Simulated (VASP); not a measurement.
Calculation: PBEsol GGA, VASP's PBE PAW potentials (set 64) (plane waves; VASP).

A VASP calculation is set up with these files.

POSCAR:
```
Co
1
    0.0000000000     1.7399670000     1.7399670000
    1.7399670000     0.0000000000     1.7399670000
    1.7399670000     1.7399670000     0.0000000000
Co
1
Direct
  0.0000000000   0.0000000000   0.0000000000
```

File KPOINTS:
```
Automatic mesh
0
Gamma
13 13 13
0 0 0
```

INCAR:
```
# general
SYSTEM  = Co
PREC    = Accurate
ENCUT   = 300
LREAL   = .FALSE.
LASPH   = .TRUE.   # aspherical one-centre terms

# electronic loop
EDIFF   = 1E-6
NELM    = 100   # most electronic steps
ALGO    = Normal   # blocked Davidson
LMAXMIX = 4   # l cut-off of mixed one-centre charges

# smearing
ISMEAR  = -1
SIGMA   = 0.1

# functional
GGA     = PS   # PBEsol

# spin
ISPIN   = 2

# ions
ISIF    = 2   # forces and stress, cell fixed

# output
LWAVE   = .FALSE.
LCHARG  = .FALSE.
LORBIT  = 11   # lm-projected
```

POTCAR, in this order: Co (PBE.64 set). Program: vasp_std. The INCAR's line for the spin-polarised start is left out here.

Output

### OSZICAR
```
       N       E                     dE             d eps       ncg     rms          rms(c)
DAV:   1     0.120238677929E+02    0.12024E+02   -0.30929E+03  3628   0.735E+02
DAV:   2    -0.836664139910E+01   -0.20391E+02   -0.18975E+02  3450   0.116E+02
DAV:   3    -0.868860991934E+01   -0.32197E+00   -0.32126E+00  3748   0.175E+01
DAV:   4    -0.869190546966E+01   -0.32956E-02   -0.32951E-02  3674   0.161E+00
DAV:   5    -0.869198748785E+01   -0.82018E-04   -0.82015E-04  3930   0.227E-01    0.122E+01
DAV:   6    -0.794410197027E+01    0.74789E+00   -0.14032E+01  3662   0.536E+01    0.425E+00
DAV:   7    -0.777029233712E+01    0.17381E+00   -0.14935E+00  3722   0.165E+01    0.247E+00
DAV:   8    -0.775533505014E+01    0.14957E-01   -0.12776E-02  4554   0.115E+00    0.117E+00
DAV:   9    -0.774846814247E+01    0.68669E-02   -0.64043E-03  5036   0.721E-01    0.261E-01
DAV:  10    -0.774778675869E+01    0.68138E-03   -0.23634E-04  3862   0.147E-01    0.329E-02
DAV:  11    -0.774776280215E+01    0.23957E-04   -0.21215E-05  4120   0.506E-02    0.343E-02
DAV:  12    -0.774776347182E+01   -0.66966E-06   -0.24732E-06  2048   0.141E-02
   1 F= -.77477635E+01 E0= -.77304781E+01  d E =-.345707E-01  mag=     1.6177
```

**OUTCAR**
```
------------------------ aborting loop because EDIFF is reached ----------------------------------------
  FORCE on cell =-STRESS in cart. coord.  units (eV):
  Direction    XX          YY          ZZ          XY          YZ          ZX
  --------------------------------------------------------------------------------------
  Total       -0.2422083     -0.2422083     -0.2422083      0.0000000      0.0000000      0.0000000
  in kB      -36.8338044    -36.8338044    -36.8338044      0.0000000      0.0000000      0.0000000
  external PRESSURE =     -36.8338044 kB  Pullay stress =       0.0000000 kB
  volume of cell :       10.54
      direct lattice vectors                 reciprocal lattice vectors
     0.000000000  1.739967000  1.739967000    -0.287361772  0.287361772  0.287361772
     1.739967000  0.000000000  1.739967000     0.287361772 -0.287361772  0.287361772
     1.739967000  1.739967000  0.000000000     0.287361772  0.287361772 -0.287361772
 POSITION                                       TOTAL-FORCE (eV/Angst)
 -----------------------------------------------------------------------------------
      0.00000      0.00000      0.00000         0.000000      0.000000      0.000000
 -----------------------------------------------------------------------------------
    total drift:                               -0.000000     -0.000000     -0.000000
  FREE ENERGIE OF THE ION-ELECTRON SYSTEM (eV)
  ---------------------------------------------------
  free  energy   TOTEN  =        -7.7477634718 eV

  energy  without entropy=       -7.7131927607  energy(sigma->0) =       -7.73047812

 total charge

# of ion       s       p       d       tot
------------------------------------------
    1        0.504   0.553   7.261   8.319

 magnetization (x)

# of ion       s       p       d       tot
------------------------------------------
    1       -0.012  -0.044   1.682   1.625
```
(Selected blocks of OUTCAR.)

At this cut-off the stress carries a Pulay error, which pulls relaxed volumes low. The run has a spin-polarised start.

The structure comes from a computed database's Co entry (Fm-3m); how it stands against other phases isn't given here. The cell was not relaxed at this level. The run is one of a series of settings (GGA = PS, POTCAR Co (PBE.64 set) against the base run), some of them coarse on purpose.
